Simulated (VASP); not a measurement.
```
LiGe64
1.0
   11.56740     0.00000     0.00000
    0.00000    11.56740     0.00000
    0.00000     0.00000    11.56740
Ge Li
64 1
Direct
  0.50000   0.00000   0.00000
  0.62500   0.12500   0.12500
  0.75000   0.25000   0.00000
  0.87500   0.37500   0.12500
  0.75000   0.00000   0.25000
  0.87500   0.12500   0.37500
  0.00000   0.00000   0.00000
  0.12500   0.12500   0.12500
  0.25000   0.25000   0.00000
  0.37401   0.37355   0.12512
  0.50000   0.50000   0.00000
  0.62500   0.62500   0.12500
  0.75000   0.75000   0.00000
  0.87500   0.87500   0.12500
  0.25000   0.00000   0.25000
  0.37125   0.12086   0.37193
  0.49785   0.24619   0.25377
  0.62541   0.37913   0.37851
  0.75000   0.50000   0.25000
  0.87500   0.62500   0.37500
  0.50000   0.00000   0.50000
  0.62500   0.12500   0.62500
  0.75000   0.25000   0.50000
  0.87500   0.37500   0.62500
  0.75000   0.00000   0.75000
  0.87500   0.12500   0.87500
  0.00000   0.50000   0.00000
  0.12500   0.62500   0.12500
  0.25000   0.75000   0.00000
  0.37500   0.87500   0.12500
  0.00000   0.25000   0.25000
  0.12604   0.37293   0.37655
  0.24725   0.50198   0.25104
  0.37594   0.62669   0.37536
  0.50000   0.75000   0.25000
  0.62500   0.87500   0.37500
  0.00000   0.00000   0.50000
  0.12500   0.12500   0.62500
  0.25351   0.24929   0.50046
  0.37607   0.37914   0.62646
  0.49953   0.49756   0.50341
  0.62500   0.62500   0.62500
  0.75000   0.75000   0.50000
  0.87500   0.87500   0.62500
  0.25000   0.00000   0.75000
  0.37500   0.12500   0.87500
  0.50000   0.25000   0.75000
  0.62500   0.37500   0.87500
  0.75000   0.50000   0.75000
  0.87500   0.62500   0.87500
  0.00000   0.75000   0.25000
  0.12500   0.87500   0.37500
  0.00000   0.50000   0.50000
  0.12500   0.62500   0.62500
  0.25000   0.75000   0.50000
  0.37500   0.87500   0.62500
  0.00000   0.25000   0.75000
  0.12500   0.37500   0.87500
  0.25000   0.50000   0.75000
  0.37500   0.62500   0.87500
  0.50000   0.75000   0.75000
  0.62500   0.87500   0.87500
  0.00000   0.75000   0.75000
  0.12500   0.87500   0.87500
  0.37608   0.37745   0.37539
```
Cell charge -2.

Method: PBE GGA, VASP's PBE PAW potentials (set 64) (plane waves; VASP 6.6.1). Run with PREC = Normal, LREAL = Auto, ISYM = 0, NELECT = 259.0, EDIFF = 1E-5, 400 eV cut-off, 1×1×1 Γ-centred mesh, Gaussian smearing of 0.050 eV, potentials Ge Li. Starting moments (MAGMOM): 65*0.0154. The cell's moment is fixed (NUPDOWN = 1).

At this cut-off the stress carries a Pulay error, which pulls relaxed volumes low. The cell is charged, with a uniform compensating background. The supercell is sampled at Γ alone, which is coarse: total energies, pressure and levels can be off, energies of defects by several tenths of an eV.

Question: The ions are relaxed. Which structure does the run end with?

Answer: 
```
LiGe64
1.0
   11.56740     0.00000     0.00000
    0.00000    11.56740     0.00000
    0.00000     0.00000    11.56740
Ge Li
64 1
Direct
  0.49825   0.99835   0.00031
  0.62918   0.12294   0.12115
  0.75003   0.24972   0.00050
  0.87610   0.37602   0.12462
  0.75003   0.99831   0.25186
  0.87600   0.12640   0.37423
  0.99853   0.99863   0.00054
  0.12538   0.12553   0.12345
  0.24827   0.24831   0.00089
  0.37555   0.37584   0.12306
  0.49936   0.49906   0.00127
  0.62632   0.62615   0.12366
  0.74893   0.74892   0.00081
  0.87570   0.87592   0.12386
  0.24796   0.99833   0.24999
  0.37589   0.12355   0.37381
  0.50244   0.24440   0.24782
  0.62732   0.37621   0.37481
  0.74882   0.49925   0.25048
  0.87602   0.62540   0.37406
  0.49961   0.99826   0.50157
  0.62622   0.12571   0.62425
  0.74923   0.24837   0.50171
  0.87595   0.37593   0.62412
  0.74888   0.99881   0.75095
  0.87571   0.12575   0.87394
  0.99804   0.49819   0.00043
  0.12249   0.62939   0.12090
  0.24981   0.74959   0.00015
  0.37606   0.87598   0.12414
  0.99893   0.24827   0.25052
  0.12461   0.37613   0.37408
  0.24445   0.50310   0.24733
  0.37595   0.62803   0.37424
  0.49979   0.74912   0.25023
  0.62616   0.87598   0.37398
  0.99815   0.99838   0.50025
  0.12285   0.12288   0.62762
  0.24609   0.24521   0.50482
  0.37654   0.37684   0.62631
  0.50305   0.50349   0.50591
  0.62970   0.62987   0.62794
  0.75038   0.74984   0.50028
  0.87616   0.87637   0.62439
  0.24991   0.99812   0.75217
  0.37600   0.12637   0.87428
  0.49977   0.24837   0.75149
  0.62595   0.37603   0.87442
  0.75003   0.49821   0.75218
  0.87607   0.62627   0.87432
  0.99778   0.74963   0.25176
  0.12578   0.87593   0.37409
  0.99878   0.49923   0.50176
  0.12546   0.62646   0.62445
  0.24816   0.74938   0.50174
  0.37596   0.87595   0.62420
  0.99804   0.24975   0.75209
  0.12602   0.37602   0.87441
  0.24802   0.49972   0.75151
  0.37609   0.62554   0.87434
  0.49825   0.74990   0.75237
  0.62616   0.87621   0.87440
  0.99873   0.74913   0.75106
  0.12581   0.87590   0.87401
  0.37528   0.37594   0.37566
```
Cell charge -2. The cell ends with 1.00 μB, on the first 30 sites 0.01 0.01 0.01 0.01 0.01 0.01 0.01 0.01 0.01 0.01 0.01 0.01 0.01 0.01 0.01 0.01 0.01 0.01 0.01 0.01 0.01 0.01 0.01 0.01 0.01 0.01 0.01 0.01 0.01 0.01 μB.

Question: How much energy does the relaxation gain?

Answer: The energy (σ→0) changes by -5.6 meV/atom, in 14 ionic steps.

| step | E(σ→0) (eV) | max force (eV/Å) | pressure (GPa) | volume (Å³) |
|---|---|---|---|---|
| 1 | -274.7647 | 0.999 | 5.04 | 1547.77 |
| 2 | -274.8910 | 0.352 | 5.00 | 1547.77 |
| 3 | -274.9106 | 0.454 | 5.00 | 1547.77 |
| 4 | -274.9604 | 0.272 | 4.96 | 1547.77 |
| 5 | -275.0550 | 0.323 | 4.85 | 1547.77 |
| 6 | -275.0831 | 0.338 | 4.89 | 1547.77 |
| 7 | -275.0830 | 0.338 | 4.89 | 1547.77 |
| 8 | -275.1043 | 0.220 | 4.91 | 1547.77 |
| 9 | -275.1226 | 0.107 | 4.93 | 1547.77 |
| 10 | -275.1229 | 0.123 | 4.93 | 1547.77 |
| 11 | -275.1281 | 0.070 | 4.94 | 1547.77 |
| 12 | -275.1304 | 0.051 | 4.94 | 1547.77 |
| 13 | -275.1304 | 0.058 | 4.94 | 1547.77 |
| 14 | -275.1315 | 0.025 | 4.94 | 1547.77 |

The cell is a supercell with a defect, built from Ge (diamond): Li_i, charge -2. Interstitial lithium is a donor in germanium, so the surplus electrons sit in the host's conduction band, spread over the whole cell, as the small, even site moments suggest. This is not a charge state bound to the defect, and the relaxation partly reflects those band electrons.
